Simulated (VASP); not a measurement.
Data:

```
LiTaO3
1.0
    2.56895     1.48318     4.60431
   -2.56895     1.48318     4.60431
    0.00000    -2.96636     4.60431
Li Ta O
2 2 6
Direct
  0.71682   0.71682   0.71682
  0.21682   0.21682   0.21682
  0.00073   0.00073   0.00073
  0.50073   0.50073   0.50073
  0.77537   0.38522   0.13367
  0.13367   0.77537   0.38522
  0.38522   0.13367   0.77537
  0.63367   0.88522   0.27537
  0.88522   0.27537   0.63367
  0.27537   0.63367   0.88522
```

All values below come from r2SCAN meta-GGA, VASP's PBE PAW potentials (set 64) (plane waves; VASP). Numerical set-up: 520 eV cut-off, 6×6×6 Γ-centred mesh, tetrahedra with Blöchl corrections, potentials Li_sv Ta_pv O.

The cores are frozen, which limits the accuracy of field gradients.

Task: Give the principal components of the electric field gradient (V/Å²) and the asymmetry η at each nucleus.

Result: 
| atom | Vxx | Vyy | Vzz | η |
|---|---|---|---|---|
| Li1 | -0.2 | -0.2 | 0.3 | - |
| Li2 | -0.2 | -0.2 | 0.3 | - |
| Ta3 | -16.2 | -16.2 | 32.5 | 0.00 |
| Ta4 | -16.2 | -16.2 | 32.5 | 0.00 |
| O5 | -17.2 | -3.1 | 20.3 | 0.70 |
| O6 | -17.2 | -3.1 | 20.3 | 0.70 |
| O7 | -17.2 | -3.1 | 20.3 | 0.70 |
| O8 | -17.2 | -3.1 | 20.3 | 0.70 |
| O9 | -17.2 | -3.1 | 20.3 | 0.70 |
| O10 | -17.2 | -3.1 | 20.3 | 0.70 |

The structure comes from a computed database's LiTaO3 entry (R3c); how it stands against other phases isn't given here. It was relaxed first.
